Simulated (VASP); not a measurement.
Computed with PBEsol GGA, VASP's PBE PAW potentials (set 64) (plane waves; VASP).

VASP input:

File KPOINTS:
```
K-points
0
G
11 11 7
```

File POSCAR:
```
C
1.0
  2.1273200000  -1.2282800000   0.0000000000
  2.1273200000   1.2282800000   0.0000000000
 -1.3790690000   0.0000000000   3.5028350000
C
2
Cart
  3.5455226742  -0.0000000000   0.0003152552
 -0.6699516742   0.0000000000   3.5025197448
```

**INCAR**
```
# general
SYSTEM  =  C
PREC    =  Accurate
ENCUT   =  520
LREAL   =  .FALSE.
LASPH   =  .TRUE.

# electronic loop
EDIFF   =  1E-6
NELM    =  100
ALGO    =  Normal

# smearing
ISMEAR  =  0
SIGMA   =  0.05

# functional
GGA     =  PS

# ions
IBRION  =  2
NSW     =  60
ISIF    =  3
EDIFFG  =  -0.01

# output
LWAVE   =  .FALSE.
LCHARG  =  .FALSE.
```

POTCAR, in this order: C (PBE.64 set). Program: vasp_std.

Energy and stress use the plane-wave basis of the starting cell.

Q: Predict the energy per atom (σ→0), volume per atom.

A: 
```
Property                        Value
---------------------  --------------
energy per atom (σ→0)  -9.645 eV/atom
volume per atom          9.41 Å³/atom
```

OSZICAR:
```
...
DAV:   4    -0.192908614274E+02   -0.70791E-08   -0.14221E-07  2408   0.344E-03
  18 F= -.19290861E+02 E0= -.19290861E+02  d E =-.402535E-04
       N       E                     dE             d eps       ncg     rms          rms(c)
DAV:   1    -0.192908662934E+02   -0.48731E-05   -0.22968E-04  3760   0.132E-01    0.867E-03
DAV:   2    -0.192908628082E+02    0.34852E-05   -0.48847E-06  5008   0.179E-02    0.461E-03
DAV:   3    -0.192908613838E+02    0.14244E-05   -0.53022E-06  4336   0.157E-02    0.146E-03
DAV:   4    -0.192908613964E+02   -0.12607E-07   -0.71156E-08  2088   0.244E-03
  19 F= -.19290861E+02 E0= -.19290861E+02  d E =-.402226E-04
```

The structure is a layered, graphite-type carbon from a computed database (C2/m); how it stands against other phases isn't given here. PBEsol was run without a dispersion correction, so the weak binding between layers is poorly described, and the layer spacing and volume shouldn't be taken as those of real graphite. This run relaxes it. Symmetry was kept, so distortions that lower it aren't found.
